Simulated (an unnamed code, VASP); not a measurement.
**One calculation of NiS2, two programs**

The input INCAR:

```
SYSTEM = NiS2
  PREC = Accurate
  ENCUT = 520
  EDIFF = 1E-7
  ISMEAR = 0
  SIGMA = 0.1
  LREAL = .False.
  LASPH = .True.
  NELM = 100
  ALGO = Normal
  ISIF = 2
  LWAVE = .False.
  LCHARG = .False.
  LDIPOL = .True.
  IDIPOL = 3
  DIPOL = 0.5 0.5 0.287
  GGA = PE
  IVDW = 12
  NBANDS = 18
```

KPOINTS

```
regular mesh
0
Gamma
  9 9 1
  0 0 0
```

Contents of POSCAR:

```
NiS2
1.0
    3.4866805295      0.0000000000      0.0000000000
   -1.7433402647      3.0195539134      0.0000000000
    0.0000000000      0.0000000000     17.6468138944
Ni S
1 2
Direct
    0.0000000000      0.0000000000      0.2874970506
    0.3333333333      0.6666666667      0.3483242885
    0.3333333333      0.6666666667      0.2266698127
```

Input for the unnamed code:

```yaml
crystal:
  lattice:
    - [3.4866805295, 0.0, 0.0]
    - [-1.7433402647, 3.0195539134, 0.0]
    - [0.0, 0.0, 17.6468138944]
  atoms:
    - { symbol: Ni, position: [0.0, 0.0, 0.2874970506] }
    - { symbol: S, position: [0.3333333333, 0.6666666667, 0.3483242885] }
    - { symbol: S, position: [0.3333333333, 0.6666666667, 0.2266698127] }
basis:
  ecutwfc: 420
kpoints:
  mp_grid: { grid: [9, 9, 1] }
hamiltonian:
  xc: pbe
  dispersion: d3bj
scf:
  occupations: { method: gaussian, width: 0.1 }
output:
  forces: true
  eigenvalues: true
efield:
  axis: 3
  dipole_correction: true
  ramp_width: 0.04
```

Alike in both runs: task single point; functional PBE; dispersion D3(BJ); k mesh 9 × 9 × 1; occupations gaussian, width 0.1 eV; no spin polarisation.

|  | VASP | unnamed code |
| --- | --- | --- |
| version | VASP 6.6.1 | unnamed code |
| potentials or method | VASP PAW PBE potentials, release 64 (Ni, S) | scalar-relativistic, plane waves, PAW |
| plane-wave cutoff (eV) | 520 | 420 |
| valence electrons in the cell | 22 | 30 |

VASP gave:

| Property | Result |
| --- | --- |
| gap on the k mesh at the Fermi level (eV) | none |
| rms of the force components (eV/Å) | 0.065 |

Which values does the unnamed code return?

gap on the k mesh at the Fermi level (eV): none; rms of the force components (eV/Å): 0.000.

Atom by atom the forces differ by 0.065 eV/Å (rms over components). A gap of «none» marks a metal or a gap that the smearing closes. With one functional, cell and mesh, what is left measures potentials, basis and numerics. The two sets of potentials don't hold the same shells in valence.

Caveats: the run has no spin polarisation. Spin polarisation is off, so any magnetic state and its effect on volume and gap are missing.
